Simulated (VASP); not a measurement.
VASP runs on CsI (CsCl type) share one base input (PBE GGA, plane waves, VASP's PBE PAW potentials (set 64)) and change the settings named in each case.

### INCAR
```
SYSTEM = CsI
PREC = Accurate
ENCUT = 400
EDIFF = 1E-6
NELM = 100
ALGO = Normal
LREAL = .FALSE.
LASPH = .TRUE.
ISMEAR = 0
SIGMA = 0.05
GGA = PE
LMAXMIX = 4
LWAVE = .FALSE.
LCHARG = .FALSE.
ISIF = 2
```

**POSCAR**
```
CsI
1
    4.5042470000     0.0000000000     0.0000000000
    0.0000000000     4.5761960000     0.0000000000
    0.0000000000     0.0000000000     4.6051660000
Cs I
1 1
Direct
  0.0000000000   0.0000000000   0.0000000000
  0.5116400000   0.5000000000   0.5000000000
```

### KPOINTS
```
Regular mesh
0
Gamma
5 5 5
0 0 0
```

POTCAR, in this order: Cs_sv I (PBE.64 set). Program: vasp_std.

| change | E(σ→0) (eV/atom) | −TS (eV) |
|---|---|---|
| base run | -2.7114 | 0.0000 |
| NELECT = 15.5 | -2.8474 | -0.0096 |
| NELECT = 15.9 | -2.7501 | -0.0030 |
| NELECT = 15.98 | ___ | -0.0009 |
| NELECT = 16.02 | -2.6639 | -0.0002 |
| NELECT = 16.1 | ___ | -0.0016 |
| NELECT = 16.5 | -1.4198 | -0.0025 |

Complete the blanks.

- NELECT = 15.98, E(σ→0) (eV/atom): -2.7199
- NELECT = 16.1, E(σ→0) (eV/atom): -2.4595

Charged cells carry a uniform compensating background, and their energies depend on the zero of the average potential, so a lower energy with fewer electrons doesn't mean that the crystal gives them up freely. The −TS column is per cell and hangs on the coarse 5 5 5 mesh, where few k-points hold the added charge. Unless said otherwise, spin-orbit coupling is left out, though it shifts the bands of the heavy elements here.

Left out are runs that ran out of time, are held back, or changed the cell or the kind of run, fixed moments of cells without a moment, rows past the twelfth, gaps on odd meshes, pressures of charged cells and columns that move by less than the noise.

The compound is CsI in the CsCl type structure. The cell was not relaxed at this level, it is distorted from the ideal structure.
